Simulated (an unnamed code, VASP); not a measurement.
## PdS2 in two plane-wave programs

Wanted: the spread between two codes on one cell, functional and k mesh. The cell is taken from a series of runs on this material, whose earlier steps may have relaxed, scaled, displaced or heated it; both programs get it as it stands.

Main program and level: unnamed code; plane waves, with VASP 6.6.1 beside it; PBEsol.

## 1. Starting point

The cell holds 3 atoms: 1 Pd and 2 S. Its edges and angles: a = 3.899 Å, b = 3.806 Å, c = 30.000 Å, α = 90.0°, β = 90.0°, γ = 120.8°. It derives from PdS2. Vacuum lies along c.

## 2. VASP: zone-centre phonons, PBEsol

Second derivatives magnify differences that forces hide, and they need a tight electronic threshold.

Lines of VASP's logs that name or quote its potential files are left out.

Contents of INCAR:

```
SYSTEM = PdS2
PREC = Accurate
ENCUT = 500
EDIFF = 1E-08
NELM = 120
ISMEAR = 1
SIGMA = 0.15
LREAL = .FALSE.
ALGO = Normal
GGA = PS
NBANDS = 17
LASPH = .TRUE.
LORBIT = 11
LWAVE = .FALSE.
LCHARG = .FALSE.
ISIF = 2
IBRION = 8
GGA_COMPAT = .FALSE.
NELMDL = -8
KPAR = 2
```

Contents of POSCAR:

```
PdS2
1.0
    3.8989946882     -0.0000694145      0.0000000000
   -1.9495608707      3.2682924669      0.0000000000
    0.0000000000      0.0000000000     30.0000000000
Pd S
1 2
Direct
    0.3150543264      0.6359170117      0.3333333333
    0.6748273878      0.3554631346      0.3679408431
    0.6748273878      0.3554631346      0.2987258234
```

Contents of KPOINTS:

```
Automatic mesh
0
Gamma
14 14 1
0 0 0
```

Potentials, in the order of the species: Pd and S (PBE family, release 64).

The run is started by

```
$ mpirun -np 2 vasp_std
```

Numbers of over 12 decimals in the logs are rounded to 6 here.

Output:

```text
[banner, memory and clock lines left out]
running    2 mpi-ranks, on    1 nodes
 distrk:  each k-point on    1 cores,    2 groups
 distr:  one band on    1 cores,    1 groups

 POSCAR found type information on POSCAR PdS
 POSCAR found :  2 types and       3 ions
|                                                                             |
|               ----> ADVICE to this user running VASP <----                  |
|                                                                             |
|     You enforced a specific xc type in the INCAR file but a different       |
|     [... a line on the potential file left out ...]
|     I HOPE YOU KNOW WHAT YOU ARE DOING!                                     |
|                                                                             |

 LDA part: xc-table for (Slater+PW92), standard interpolation
 POSCAR, INCAR and KPOINTS ok, starting setup
 FFT: planning ... GRIDC
 FFT: planning ... GRID_SOFT
 FFT: planning ... GRID
 WAVECAR not read
 entering main loop
       N       E                     dE             d eps       ncg     rms          rms(c)
DAV:   1     0.175930979874E+03    0.17593E+03   -0.66600E+03  3400   0.867E+02
DAV:   2     0.617165900803E+01   -0.16976E+03   -0.16101E+03  5434   0.167E+02
DAV:   3    -0.144934297673E+02   -0.20665E+02   -0.20444E+02  4444   0.726E+01
DAV:   4    -0.149234222122E+02   -0.42999E+00   -0.42891E+00  4554   0.127E+01
DAV:   5    -0.149340689315E+02   -0.10647E-01   -0.10641E-01  5157   0.190E+00
DAV:   6    -0.149344435001E+02   -0.37457E-03   -0.37455E-03  5233   0.322E-01
DAV:   7    -0.149344530389E+02   -0.95388E-05   -0.95386E-05  5199   0.404E-02
DAV:   8    -0.149344535432E+02   -0.50426E-06   -0.50436E-06  5362   0.737E-03    0.170E+01
DAV:   9    -0.147062183292E+02    0.22824E+00   -0.15921E+00  4444   0.121E+01    0.105E+01
DAV:  10    -0.148328929280E+02   -0.12667E+00   -0.20497E+00  4558   0.152E+01    0.354E+00
DAV:  11    -0.145868337401E+02    0.24606E+00   -0.96952E-01  4144   0.950E+00    0.335E-01
DAV:  12    -0.145882335884E+02   -0.13998E-02   -0.43134E-02  4765   0.121E+00    0.256E-01
DAV:  13    -0.145867939030E+02    0.14397E-02   -0.35282E-03  4597   0.535E-01    0.136E-01
DAV:  14    -0.145865474911E+02    0.24641E-03   -0.97960E-04  4620   0.322E-01    0.618E-02
[...]
DAV:  25    -0.145877961216E+02   -0.26270E-05   -0.41622E-08  4921   0.843E-04    0.275E-04
DAV:  26    -0.145877972245E+02   -0.11029E-05   -0.90951E-09  4251   0.674E-04    0.235E-04
DAV:  27    -0.145877978810E+02   -0.65656E-06   -0.37050E-09  3997   0.261E-04    0.225E-04
DAV:  28    -0.145877981375E+02   -0.25641E-06   -0.75567E-10  3961   0.175E-04    0.600E-05
DAV:  29    -0.145877982071E+02   -0.69681E-07   -0.14884E-10  4168   0.140E-04    0.444E-05
DAV:  30    -0.145877982273E+02   -0.20212E-07    0.23012E-10  3940   0.479E-05    0.155E-05
DAV:  31    -0.145877982387E+02   -0.11376E-07    0.25466E-10  3242   0.276E-05    0.142E-05
DAV:  32    -0.145877982426E+02   -0.38526E-08    0.28918E-10  3078   0.160E-05
   1 F= -.14587798E+02 E0= -.14587692E+02  d E =-.317789E-03
 Linear response reoptimize wavefunctions to high precision
DAV:   1    -0.145877982434E+02   -0.85720E-09    0.29777E-10  3906   0.856E-06
DAV:   2    -0.145877982435E+02   -0.20009E-10    0.29539E-10  3344   0.279E-06
 Linear response DOF=           6
 Linear response progress:
  Degree of freedom:   1/  6
       N       E                     dE             d eps       ncg     rms          rms(c)
RMM:   1    -0.266529698366E+00   -0.26653E+00   -0.30080E-01  6256   0.334E+00
RMM:   2    -0.257429288916E+00    0.91004E-02   -0.10880E-02  5312   0.605E-01    0.230E-01
RMM:   3    -0.257834312610E+00   -0.40502E-03   -0.25720E-04  5258   0.101E-01    0.141E-01
RMM:   4    -0.258713802988E+00   -0.87949E-03   -0.16073E-04  5754   0.789E-02    0.185E-02
RMM:   5    -0.258680813708E+00    0.32989E-04   -0.51727E-06  5955   0.155E-02    0.102E-02
RMM:   6    -0.258654699676E+00    0.26114E-04   -0.12777E-06  6083   0.690E-03    0.161E-03
RMM:   7    -0.258651258588E+00    0.34411E-05   -0.64692E-08  6051   0.217E-03    0.805E-04
RMM:   8    -0.258649361637E+00    0.18970E-05   -0.20227E-08  6230   0.895E-04    0.412E-04
RMM:   9    -0.258648031952E+00    0.13297E-05   -0.13823E-09  6235   0.280E-04    0.102E-04
RMM:  10    -0.258648344500E+00   -0.31255E-06   -0.10420E-08  6251   0.152E-04    0.449E-05
RMM:  11    -0.258648215540E+00    0.12896E-06   -0.43484E-09  6233   0.678E-05    0.104E-05
RMM:  12    -0.258648286626E+00   -0.71085E-07    0.36289E-08  6288   0.404E-05    0.380E-06
RMM:  13    -0.258648310757E+00   -0.24131E-07   -0.41999E-09  6402   0.296E-05    0.148E-06
RMM:  14    -0.258648315643E+00   -0.48866E-08    0.47283E-09  6094   0.269E-05    0.428E-07
 first order change of Fermi-energy   0.47195E-03
 force on displaced ion       1 direction 1 :  -6.705  -0.042   0.000
 Linear response progress:
  Degree of freedom:   2/  6
       N       E                     dE             d eps       ncg     rms          rms(c)
RMM:   1    -0.266148421028E+00   -0.26615E+00   -0.29154E-01  6229   0.332E+00
RMM:   2    -0.260680351686E+00    0.54681E-02   -0.91211E-03  5350   0.553E-01    0.206E-01
RMM:   3    -0.260947218574E+00   -0.26687E-03   -0.41109E-04  5232   0.123E-01    0.127E-01
[...]
RMM:   2    -0.274390847101E+00    0.57644E-02   -0.76400E-03  5554   0.544E-01    0.195E-01
RMM:   3    -0.274454603789E+00   -0.63757E-04   -0.19154E-04  5136   0.100E-01    0.112E-01
RMM:   4    -0.274752935566E+00   -0.29833E-03   -0.11521E-04  5969   0.692E-02    0.181E-02
RMM:   5    -0.274822276756E+00   -0.69341E-04   -0.10728E-05  6005   0.168E-02    0.790E-03
RMM:   6    -0.274808962460E+00    0.13314E-04   -0.18165E-06  6101   0.680E-03    0.340E-03
RMM:   7    -0.274802724564E+00    0.62379E-05   -0.60646E-07  5934   0.393E-03    0.951E-04
RMM:   8    -0.274804542732E+00   -0.18182E-05   -0.99328E-08  5992   0.216E-03    0.570E-04
RMM:   9    -0.274803004750E+00    0.15380E-05   -0.21182E-08  6156   0.627E-04    0.113E-04
RMM:  10    -0.274803482306E+00   -0.47756E-06    0.66440E-09  6335   0.162E-04    0.678E-05
RMM:  11    -0.274804098805E+00   -0.61650E-06   -0.69622E-09  6330   0.249E-04    0.335E-05
RMM:  12    -0.274804143698E+00   -0.44893E-07   -0.78081E-09  6661   0.122E-04    0.292E-05
RMM:  13    -0.274804154015E+00   -0.10318E-07   -0.21050E-08  6675   0.187E-04    0.190E-05
RMM:  14    -0.274804141296E+00    0.12720E-07   -0.50591E-08  6744   0.109E-04    0.127E-05
RMM:  15    -0.274804138443E+00    0.28526E-08   -0.20921E-08  6739   0.581E-05    0.552E-06
 first order change of Fermi-energy   0.64608E-03
 force on displaced ion       1 direction 3 :  -0.004  -0.004  -4.618
 Linear response progress:
  Degree of freedom:   4/  6
       N       E                     dE             d eps       ncg     rms          rms(c)
RMM:   1    -0.107271934536E+00   -0.10727E+00   -0.17694E-02  8458   0.203E+00
RMM:   2    -0.100190409820E+00    0.70815E-02   -0.58491E-03  5727   0.450E-01    0.149E-01
RMM:   3    -0.100167130943E+00    0.23279E-04   -0.24826E-04  5528   0.966E-02    0.811E-02
RMM:   4    -0.100230839763E+00   -0.63709E-04   -0.49241E-05  5858   0.439E-02    0.151E-02
RMM:   5    -0.100244655105E+00   -0.13815E-04   -0.17799E-06  6177   0.106E-02    0.489E-03
RMM:   6    -0.100240585362E+00    0.40697E-05   -0.71667E-07  6223   0.392E-03    0.118E-03
RMM:   7    -0.100241301167E+00   -0.71581E-06   -0.31098E-07  6250   0.123E-03    0.549E-04
RMM:   8    -0.100241461946E+00   -0.16078E-06    0.82835E-08  6193   0.624E-04    0.196E-04
RMM:   9    -0.100241306389E+00    0.15556E-06    0.22445E-08  6261   0.244E-04    0.715E-05
RMM:  10    -0.100241116305E+00    0.19008E-06    0.54351E-08  6188   0.127E-04    0.238E-05
RMM:  11    -0.100241086330E+00    0.29975E-07    0.37132E-08  6374   0.702E-05    0.113E-05
RMM:  12    -0.100241121142E+00   -0.34813E-07    0.57418E-08  5952   0.540E-05    0.424E-06
RMM:  13    -0.100241113865E+00    0.72773E-08    0.16722E-08  6644   0.383E-05    0.176E-06
 first order change of Fermi-energy  -0.57965E-03
 force on displaced ion       2 direction 1 :  -4.258  -0.013  -0.005
 Linear response progress:
  Degree of freedom:   5/  6
       N       E                     dE             d eps       ncg     rms          rms(c)
RMM:   1    -0.106587688883E+00   -0.10659E+00   -0.29091E-02  8325   0.199E+00
RMM:   2    -0.100071942396E+00    0.65157E-02   -0.58719E-03  5714   0.426E-01    0.127E-01
RMM:   3    -0.998919526429E-01    0.17999E-03   -0.33697E-04  5734   0.100E-01    0.709E-02
RMM:   4    -0.998663184042E-01    0.25634E-04   -0.12511E-04  5951   0.560E-02    0.253E-02
RMM:   5    -0.998860535228E-01   -0.19735E-04   -0.99466E-06  6086   0.321E-02    0.870E-03
RMM:   6    -0.999148345454E-01   -0.28781E-04   -0.46135E-06  6179   0.904E-03    0.303E-03
RMM:   7    -0.999225736533E-01   -0.77391E-05   -0.84136E-07  6124   0.274E-03    0.121E-03
RMM:   8    -0.999230242799E-01   -0.45063E-06    0.80643E-08  6284   0.107E-03    0.451E-04
RMM:   9    -0.999201453836E-01    0.28789E-05    0.18106E-07  5967   0.567E-04    0.139E-04
RMM:  10    -0.999201823054E-01   -0.36922E-07    0.23567E-07  6362   0.206E-04    0.562E-05
RMM:  11    -0.999205193159E-01   -0.33701E-06   -0.10907E-08  6218   0.148E-04    0.231E-05
RMM:  12    -0.999203838998E-01    0.13542E-06    0.37706E-08  6584   0.793E-05    0.138E-05
RMM:  13    -0.999203230938E-01    0.60806E-07   -0.14304E-07  6611   0.915E-05    0.698E-06
RMM:  14    -0.999203535530E-01   -0.30459E-07   -0.22459E-07  6780   0.643E-05    0.521E-06
RMM:  15    -0.999203380580E-01    0.15495E-07   -0.83338E-08  6766   0.643E-05    0.235E-06
RMM:  16    -0.999203409373E-01   -0.28793E-08   -0.35416E-08  6867   0.434E-05    0.131E-06
 first order change of Fermi-energy  -0.42589E+00
 force on displaced ion       2 direction 2 :   0.010  -2.150   0.881
 Linear response progress:
  Degree of freedom:   6/  6
       N       E                     dE             d eps       ncg     rms          rms(c)
RMM:   1    -0.136888364933E+00   -0.13689E+00   -0.33557E-03  8159   0.193E+00
RMM:   2    -0.133945728152E+00    0.29426E-02   -0.33487E-03  5663   0.352E-01    0.484E-01
RMM:   3    -0.134051737431E+00   -0.10601E-03   -0.49216E-04  5977   0.131E-01    0.278E-01
RMM:   4    -0.134254588455E+00   -0.20285E-03   -0.48294E-04  5968   0.122E-01    0.732E-02
RMM:   5    -0.134203704577E+00    0.50884E-04   -0.19297E-04  6024   0.845E-02    0.141E-02
RMM:   6    -0.134143224717E+00    0.60480E-04   -0.13720E-05  6243   0.204E-02    0.561E-03
RMM:   7    -0.134135711340E+00    0.75134E-05   -0.83246E-07  6234   0.507E-03    0.246E-03
RMM:   8    -0.134145755354E+00   -0.10044E-04   -0.12476E-07  6145   0.213E-03    0.867E-04
RMM:   9    -0.134146258199E+00   -0.50284E-06   -0.24722E-09  6290   0.686E-04    0.256E-04
RMM:  10    -0.134147049210E+00   -0.79101E-06   -0.30826E-08  6260   0.402E-04    0.168E-04
RMM:  11    -0.134149160428E+00   -0.21112E-05   -0.13275E-07  6407   0.306E-04    0.903E-05
RMM:  12    -0.134150542276E+00   -0.13818E-05   -0.75654E-08  6601   0.341E-04    0.501E-05
RMM:  13    -0.134151342741E+00   -0.80047E-06   -0.16783E-07  6623   0.254E-04    0.225E-05
RMM:  14    -0.134151656424E+00   -0.31368E-06   -0.16558E-07  6673   0.170E-04    0.141E-05
RMM:  15    -0.134151758682E+00   -0.10226E-06   -0.12366E-07  6739   0.126E-04    0.926E-06
RMM:  16    -0.134151779271E+00   -0.20589E-07   -0.56280E-08  6847   0.107E-04    0.425E-06
RMM:  17    -0.134151792784E+00   -0.13513E-07   -0.68995E-08  6801   0.710E-05    0.313E-06
RMM:  18    -0.134151800253E+00   -0.74693E-08    0.13376E-08  6759   0.504E-05    0.140E-06
 first order change of Fermi-energy  -0.10524E+01
 force on displaced ion       2 direction 3 :   0.009   0.872 -14.682
 Linear response finished
```

Hardware: 2 MPI ranks of AMD EPYC 7R43 (Zen 3), shared host.

Parts of OUTCAR (step 2):

```text
ion  position               nearest neighbor table
   1  0.315  0.636  0.333-   2 2.39   3 2.39   2 2.39   3 2.39   2 2.57   3 2.57
   2  0.675  0.355  0.368-   3 2.08   1 2.39   1 2.39   1 2.57
   3  0.675  0.355  0.299-   2 2.08   1 2.39   1 2.39   1 2.57

  LATTYP: Found a simple monoclinic cell.
 ALAT       =     3.8054663484
 B/A-ratio  =     7.8833964758
 C/A-ratio  =     1.0000327690
 COS(beta)  =    -0.4751378100

 Subroutine GETGRP returns: Found  2 space group operations
 (whereof  1 operations were pure point group operations)

The static configuration has the point symmetry C_1 .
 The point group associated with its full space group is C_1h.

 Found    100 irreducible k-points:

   k-points           NKPTS =    100   k-points in BZ     NKDIM =    100   number of bands    NBANDS=     17

   dimension x,y,z NGX =    28 NGY =   28 NGZ =  224
   dimension x,y,z NGXF=    56 NGYF=   56 NGZF=  448

   ENCUT  =  500.0 eV  36.75 Ry    6.06 a.u.   7.11  6.94 54.70*2*pi/ulx,y,z

   NELECT =      22.0000    total number of electrons

 k-points in reciprocal lattice and weights: Automatic mesh
   0.00000000  0.00000000  0.00000000       0.005
   0.07142857  0.00000000  0.00000000       0.010
   0.14285714 -0.00000000  0.00000000       0.010
   0.21428571  0.00000000  0.00000000       0.010
   0.28571429  0.00000000  0.00000000       0.010
   0.35714286  0.00000000  0.00000000       0.010
   0.42857143  0.00000000  0.00000000       0.010
   0.50000000  0.00000000  0.00000000       0.005
  -0.00000000  0.07142857  0.00000000       0.010
[...]
0.42857143  0.50000000  0.00000000       0.010
   0.50000000  0.50000000  0.00000000       0.005

 average (electrostatic) potential at core
       1 -83.4826       2 -95.7405       3 -95.7405

  Total       -0.0367693     -0.0358342     -0.2072046      0.0004446      0.0000000      0.0000000
  in kB       -0.1541013     -0.1501820     -0.8684000      0.0018634      0.0000000      0.0000000
  external PRESSURE =      -0.3908944 kB  Pullay stress =       0.0000000 kB

  energy-cutoff  :      500.00
  volume of cell :      382.29
      direct lattice vectors                 reciprocal lattice vectors
     3.898994688 -0.000069415  0.000000000     0.256479093  0.152991695  0.000000000
    -1.949560871  3.268292467  0.000000000     0.000005447  0.305973419  0.000000000
     0.000000000  0.000000000 30.000000000     0.000000000  0.000000000  0.033333333

 POSITION                                       TOTAL-FORCE (eV/Angst)
 -----------------------------------------------------------------------------------
     -0.01136      2.07834     10.00000         0.000287     -0.000212      0.000000
      1.93815      1.16171     11.03823        -0.000144      0.000106     -0.088275
      1.93815      1.16171      8.96177        -0.000144      0.000106      0.088275
 -----------------------------------------------------------------------------------
    total drift:                               -0.000435     -0.000119     -0.000024

 Eigenvectors and eigenvalues of the dynamical matrix
 ----------------------------------------------------

   1 f  =   14.365758 THz    90.262718 2PiTHz  479.190099 cm-1    59.411974 meV
             X         Y         Z           dx          dy          dz
     -0.011364  2.078341 10.000000    -0.000052   -0.014752    0.000000
      1.938151  1.161711 11.038225     0.000101    0.013426   -0.706902
      1.938151  1.161711  8.961775     0.000101    0.013426    0.706902

   2 f  =    6.399393 THz    40.208572 2PiTHz  213.460773 cm-1    26.465751 meV
             X         Y         Z           dx          dy          dz
     -0.011364  2.078341 10.000000     0.613203    0.002067    0.000000
      1.938151  1.161711 11.038225    -0.558559   -0.001093   -0.000145
      1.938151  1.161711  8.961775    -0.558559   -0.001093    0.000145

   3 f  =    6.273693 THz    39.418776 2PiTHz  209.267877 cm-1    25.945898 meV
             X         Y         Z           dx          dy          dz
     -0.011364  2.078341 10.000000    -0.000000   -0.000000    0.000420
      1.938151  1.161711 11.038225     0.707106    0.000821   -0.000611
      1.938151  1.161711  8.961775    -0.707106   -0.000821   -0.000611

   4 f  =    6.142719 THz    38.595841 2PiTHz  204.899044 cm-1    25.404232 meV
             X         Y         Z           dx          dy          dz
     -0.011364  2.078341 10.000000     0.000000    0.000000   -0.485187
      1.938151  1.161711 11.038225     0.001028   -0.432965    0.441404
      1.938151  1.161711  8.961775    -0.001028    0.432965    0.441404

   5 f  =    4.187321 THz    26.309715 2PiTHz  139.674002 cm-1    17.317361 meV
             X         Y         Z           dx          dy          dz
     -0.011364  2.078341 10.000000     0.000585   -0.612412   -0.000000
      1.938151  1.161711 11.038225    -0.001910    0.558733    0.017002
      1.938151  1.161711  8.961775    -0.001910    0.558733   -0.017002

   6 f  =    3.487741 THz    21.914122 2PiTHz  116.338510 cm-1    14.424130 meV
             X         Y         Z           dx          dy          dz
     -0.011364  2.078341 10.000000     0.000000   -0.000000    0.376285
      1.938151  1.161711 11.038225     0.000242   -0.559054   -0.341561
      1.938151  1.161711  8.961775    -0.000242    0.559054   -0.341561

   7 f/i=    0.003305 THz     0.020768 2PiTHz    0.110255 cm-1     0.013670 meV
             X         Y         Z           dx          dy          dz
     -0.011364  2.078341 10.000000     0.594670    0.519395   -0.000000
      1.938151  1.161711 11.038225     0.326826    0.285452    0.000027
      1.938151  1.161711  8.961775     0.326826    0.285452   -0.000027

   8 f/i=    0.004769 THz     0.029964 2PiTHz    0.159071 cm-1     0.019722 meV
             X         Y         Z           dx          dy          dz
     -0.011364  2.078341 10.000000    -0.000000   -0.000000   -0.789306
      1.938151  1.161711 11.038225    -0.000140   -0.000373   -0.434164
      1.938151  1.161711  8.961775     0.000140    0.000373   -0.434164

   9 f/i=    0.006671 THz     0.041918 2PiTHz    0.222534 cm-1     0.027591 meV
             X         Y         Z           dx          dy          dz
     -0.011364  2.078341 10.000000    -0.519951    0.595784   -0.000000
      1.938151  1.161711 11.038225    -0.284944    0.325811   -0.000050
      1.938151  1.161711  8.961775    -0.284944    0.325811    0.000050

 ELASTIC MODULI CONTR FROM IONIC RELAXATION (kBar)
 Direction    XX          YY          ZZ          XY          YZ          ZX
 --------------------------------------------------------------------------------
 XX         -94.6964    -27.7238   -103.8882     -2.1058      0.0000     -0.0000
 YY         -27.7238    -18.6729    -67.7466      0.2131      0.0000      0.0000
 ZZ        -103.8882    -67.7466   -245.9993      0.0456      0.0000      0.0000
 XY          -2.1058      0.2131      0.0456    -51.2343      0.0000     -0.0000
 YZ           0.0000     -0.0000     -0.0000      0.0000    -28.7691     -0.3975
 ZX          -0.0000      0.0000      0.0000     -0.0000     -0.3975    -44.5729
 --------------------------------------------------------------------------------
```

(Part 1 of 2 ends here.)

[Lines on the potential files, build, host, timing and source positions are cut from VASP's logs without a mark.]

[Logs are printed without paths, hosts, clocks, repeated set-up lines and the standing remarks that a program may print on its own settings, such as how far it seeks lower states.]

[Hosts, paths, dates, database ids (printed as entryN), source tags and the programs' standing remarks are cut or masked in the printed files.]

[VASP runs that did not converge can be left out without a line of their own.]
